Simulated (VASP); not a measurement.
A convergence study with VASP on Ni (fcc): one setting is varied, all else stays as given below, so the limit is that of these other settings.

```yaml
crystal:
  lattice:
    - [0.00000, 1.76000, 1.76000]
    - [1.76000, 0.00000, 1.76000]
    - [1.76000, 1.76000, 0.00000]
  atoms:
    - { symbol: Ni, position: [0.00000, 0.00000, 0.00000], spin: 0.8 }
```

Method: PBE GGA, VASP's PBE PAW potentials (set 64) (plane waves; VASP). The tightest run used: 550 eV cut-off, 28×28×28 Γ-centred mesh, tetrahedra with Blöchl corrections, potentials Ni.

Q: The settings run are 3×3×3 mesh; 4×4×4 mesh; 5×5×5 mesh; 6×6×6 mesh; 7×7×7 mesh; 8×8×8 mesh; 10×10×10 mesh; 11×11×11 mesh; 12×12×12 mesh; 13×13×13 mesh; 14×14×14 mesh; 15×15×15 mesh; 16×16×16 mesh; 17×17×17 mesh; 18×18×18 mesh; 19×19×19 mesh; 20×20×20 mesh; 21×21×21 mesh; 23×23×23 mesh; 24×24×24 mesh; 25×25×25 mesh; 26×26×26 mesh; 27×27×27 mesh; 28×28×28 mesh. From which on does the energy per atom stay within 0.001 eV/atom of the tightest run?

A: From 16×16×16 mesh on: it is off by 0.0009 there and by no more than 0.001 in any finer run, while 15×15×15 mesh is off by 0.0012.
```json
[
 {"setting": "3×3×3 mesh", "E (eV/atom)": "-5.5221", "pressure (GPa)": "1.29", "moment (μB)": "0.379", "irreducible k-points": "4", "difference judged (eV/atom)": "0.0519"},
 {"setting": "4×4×4 mesh", "E (eV/atom)": "-5.5362", "pressure (GPa)": "-2.44", "moment (μB)": "0.376", "irreducible k-points": "8", "difference judged (eV/atom)": "0.0661"},
 {"setting": "5×5×5 mesh", "E (eV/atom)": "-5.4343", "pressure (GPa)": "0.74", "moment (μB)": "0.549", "irreducible k-points": "10", "difference judged (eV/atom)": "0.0358"},
 {"setting": "6×6×6 mesh", "E (eV/atom)": "-5.4910", "pressure (GPa)": "-1.30", "moment (μB)": "0.483", "irreducible k-points": "16", "difference judged (eV/atom)": "0.0209"},
 {"setting": "7×7×7 mesh", "E (eV/atom)": "-5.4713", "pressure (GPa)": "-0.86", "moment (μB)": "0.555", "irreducible k-points": "20", "difference judged (eV/atom)": "0.0012"},
 {"setting": "8×8×8 mesh", "E (eV/atom)": "-5.4597", "pressure (GPa)": "-0.32", "moment (μB)": "0.561", "irreducible k-points": "29", "difference judged (eV/atom)": "0.0104"},
 {"setting": "10×10×10 mesh", "E (eV/atom)": "-5.4717", "pressure (GPa)": "-0.53", "moment (μB)": "0.589", "irreducible k-points": "47", "difference judged (eV/atom)": "0.0016"},
 {"setting": "11×11×11 mesh", "E (eV/atom)": "-5.4669", "pressure (GPa)": "-0.60", "moment (μB)": "0.590", "irreducible k-points": "56", "difference judged (eV/atom)": "0.0032"},
 {"setting": "12×12×12 mesh", "E (eV/atom)": "-5.4735", "pressure (GPa)": "-0.55", "moment (μB)": "0.602", "irreducible k-points": "72", "difference judged (eV/atom)": "0.0034"},
 {"setting": "13×13×13 mesh", "E (eV/atom)": "-5.4694", "pressure (GPa)": "-0.53", "moment (μB)": "0.602", "irreducible k-points": "84", "difference judged (eV/atom)": "0.0008"},
 {"setting": "14×14×14 mesh", "E (eV/atom)": "-5.4696", "pressure (GPa)": "-0.47", "moment (μB)": "0.610", "irreducible k-points": "104", "difference judged (eV/atom)": "0.0006"},
 {"setting": "15×15×15 mesh", "E (eV/atom)": "-5.4713", "pressure (GPa)": "-0.52", "moment (μB)": "0.608", "irreducible k-points": "120", "difference judged (eV/atom)": "0.0012"},
 {"setting": "16×16×16 mesh", "E (eV/atom)": "-5.4692", "pressure (GPa)": "-0.44", "moment (μB)": "0.614", "irreducible k-points": "145", "difference judged (eV/atom)": "0.0009"},
 {"setting": "17×17×17 mesh", "E (eV/atom)": "-5.4705", "pressure (GPa)": "-0.48", "moment (μB)": "0.613", "irreducible k-points": "165", "difference judged (eV/atom)": "0.0004"},
 {"setting": "18×18×18 mesh", "E (eV/atom)": "-5.4705", "pressure (GPa)": "-0.47", "moment (μB)": "0.616", "irreducible k-points": "195", "difference judged (eV/atom)": "0.0004"},
 {"setting": "19×19×19 mesh", "E (eV/atom)": "-5.4697", "pressure (GPa)": "-0.42", "moment (μB)": "0.620", "irreducible k-points": "220", "difference judged (eV/atom)": "0.0004"},
 {"setting": "20×20×20 mesh", "E (eV/atom)": "-5.4705", "pressure (GPa)": "-0.47", "moment (μB)": "0.617", "irreducible k-points": "256", "difference judged (eV/atom)": "0.0004"},
 {"setting": "21×21×21 mesh", "E (eV/atom)": "-5.4700", "pressure (GPa)": "-0.43", "moment (μB)": "0.622", "irreducible k-points": "286", "difference judged (eV/atom)": "0.0001"},
 {"setting": "23×23×23 mesh", "E (eV/atom)": "-5.4704", "pressure (GPa)": "-0.45", "moment (μB)": "0.622", "irreducible k-points": "364", "difference judged (eV/atom)": "0.0002"},
 {"setting": "24×24×24 mesh", "E (eV/atom)": "-5.4702", "pressure (GPa)": "-0.43", "moment (μB)": "0.623", "irreducible k-points": "413", "difference judged (eV/atom)": "0.0001"},
 {"setting": "25×25×25 mesh", "E (eV/atom)": "-5.4701", "pressure (GPa)": "-0.44", "moment (μB)": "0.622", "irreducible k-points": "455", "difference judged (eV/atom)": "0.0000"},
 {"setting": "26×26×26 mesh", "E (eV/atom)": "-5.4703", "pressure (GPa)": "-0.43", "moment (μB)": "0.625", "irreducible k-points": "511", "difference judged (eV/atom)": "0.0002"},
 {"setting": "27×27×27 mesh", "E (eV/atom)": "-5.4702", "pressure (GPa)": "-0.43", "moment (μB)": "0.624", "irreducible k-points": "560", "difference judged (eV/atom)": "0.0001"},
 {"setting": "28×28×28 mesh", "E (eV/atom)": "-5.4701", "pressure (GPa)": "-0.42", "moment (μB)": "0.625", "irreducible k-points": "624", "difference judged (eV/atom)": "0.0000"}
]
```

The compound is Ni in the fcc structure. The cell was not relaxed at this level.
